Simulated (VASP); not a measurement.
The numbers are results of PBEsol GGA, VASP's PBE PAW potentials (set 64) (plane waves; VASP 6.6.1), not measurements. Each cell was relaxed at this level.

Which of these has an unstable (imaginary) mode at Γ?
(A) YB2, P6/mmm (191)
(B) CuNi, Cmmm (65)
(C) MgF2, P4_2/mnm (136)
(D) Na2S, Fm-3m (225)

B, CuNi, Cmmm (65). Its optical Γ-point modes are 69i, 181, 291 cm⁻¹. This is a hypothetical ordered cell, not the fcc solid solution that Cu and Ni really form. Its run started spin-polarised and ended without a moment.
